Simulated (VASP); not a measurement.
Calculation: PBE GGA, VASP's PBE PAW potentials (set 64) (plane waves; VASP 6.6.1).

The input files of a VASP run:

**INCAR**
```
ALGO = Normal
EDIFF = 1E-6
ENCUT = 520
GGA = PE
ICHARG = 11
ISMEAR = 0
LASPH = .True.
LCHARG = .False.
LMAXMIX = 6
LREAL = .False.
LWAVE = .False.
NELM = 100
PREC = Accurate
SIGMA = 0.05
SYSTEM = PtSe2
```

**KPOINTS**
```
k-points along high-symmetry lines
10
Line-mode
Reciprocal
  0.000000   0.000000   0.000000 ! GAMMA
  0.500000  -0.000000   0.000000 ! M

  0.500000  -0.000000   0.000000 ! M
  0.333333   0.333333   0.000000 ! K

  0.333333   0.333333   0.000000 ! K
  0.000000   0.000000   0.000000 ! GAMMA

  0.000000   0.000000   0.000000 ! GAMMA
  0.000000   0.000000   0.500000 ! A

  0.000000   0.000000   0.500000 ! A
  0.500000  -0.000000   0.500000 ! L

  0.500000  -0.000000   0.500000 ! L
  0.333333   0.333333   0.500000 ! H

  0.333333   0.333333   0.500000 ! H
  0.000000   0.000000   0.500000 ! A

  0.500000  -0.000000   0.500000 ! L
  0.500000  -0.000000   0.000000 ! M

  0.333333   0.333333   0.500000 ! H
  0.333333   0.333333   0.000000 ! K
```

**POSCAR**
```
PtSe2
6.4583820
  0.2903029688  -0.5028195298   0.0000000000
  0.2903029688   0.5028195298   0.0000000000
  0.0000000000   0.0000000000   0.9999999430
Pt Se
1 2
Direct
  0.0000000000   0.0000000000   0.0000000000
  0.3333330000   0.6666670000   0.2025801933
  0.6666670000   0.3333330000   0.7974198067
```

POTCAR, in this order: Pt Se (PBE.64 set). Program: vasp_std. Read from the step before: CHGCAR.

The run wrote:

**OSZICAR**
```
       N       E                     dE             d eps       ncg     rms          rms(c)
DAV:   1     0.120776130810E+03    0.12078E+03   -0.98265E+03  2716   0.125E+03
DAV:   2    -0.866346149017E+01   -0.12944E+03   -0.12639E+03  3484   0.230E+02
DAV:   3    -0.141847906314E+02   -0.55213E+01   -0.54780E+01  3358   0.510E+01
DAV:   4    -0.142414834252E+02   -0.56693E-01   -0.56678E-01  3344   0.552E+00
DAV:   5    -0.142425184753E+02   -0.10351E-02   -0.10350E-02  3510   0.700E-01
DAV:   6    -0.142425523671E+02   -0.33892E-04   -0.33892E-04  3415   0.119E-01
DAV:   7    -0.142425538542E+02   -0.14871E-05   -0.14871E-05  3509   0.232E-02
DAV:   8    -0.142425539153E+02   -0.61135E-07   -0.61086E-07  2664   0.471E-03
   1 F= -.14242554E+02 E0= -.14242554E+02  d E =-.517941E-11
```

OUTCAR:
```
 val. band max:        3.1659415244   @ k =   0.1111   0.1111   0.0000

 cond. band min:       4.1732655878   @ k =   0.2222   0.0000   0.5000



 k-point     1 :       0.0000    0.0000    0.0000
  band No.  band energies     occupation
      1     -11.0739      2.00000
      2      -9.2371      2.00000
      3      -2.2944      2.00000
      4      -2.1501      2.00000
      5      -2.1501      2.00000
      6       0.0817      2.00000
      7       0.0817      2.00000
      8       1.5085      2.00000
      9       2.8588      2.00000
     10       2.8589      2.00000
     11       2.9340      2.00000
     12       5.7488      0.00000
     13       5.7489      0.00000
     14       7.3128      0.00000
     15       8.3185      0.00000

 k-point     2 :       0.0556    0.0000    0.0000
  band No.  band energies     occupation
      1     -11.0417      2.00000
      2      -9.2407      2.00000
      3      -2.2607      2.00000
      4      -2.1496      2.00000
      5      -2.1299      2.00000
      6       0.0382      2.00000
      7       0.0565      2.00000
      8       1.4221      2.00000
      9       2.7860      2.00000
     10       2.8592      2.00000
     11       2.9793      2.00000
     12       5.5214      0.00000
     13       5.7026      0.00000
     14       7.5004      0.00000
     15       8.5630      0.00000

 k-point     3 :       0.1111    0.0000    0.0000
  band No.  band energies     occupation
      1     -10.9466      2.00000
      2      -9.2514      2.00000
      3      -2.1756      2.00000
      4      -2.1303      2.00000
      5      -2.0721      2.00000
      6      -0.1083      2.00000
      7      -0.0083      2.00000
      8       1.1905      2.00000
      9       2.6363      2.00000
     10       2.8422      2.00000
     11       3.0836      2.00000
     12       5.0318      0.00000
     13       5.5935      0.00000
     14       7.9874      0.00000
     15       9.0433      0.00000

...
```

The density is held fixed in this step, so its total energy and stress have no physical meaning. Without a dispersion term in the relaxation, distances and binding between the weakly bound layers, chains or molecules are unreliable, and so is what depends on them. Unless said otherwise, spin-orbit coupling is left out, though it shifts the bands of the heavy elements here.

The compound is PtSe2 in the 1T layered structure. It was relaxed first with PBE and no dispersion term, which changed the volume by +28 %, nearly all of it by pushing the layers apart (c went from 5.08 to 6.46 Å). The gap between the band edges above is an artefact of this spacing: real bulk PtSe2 is a semimetal.
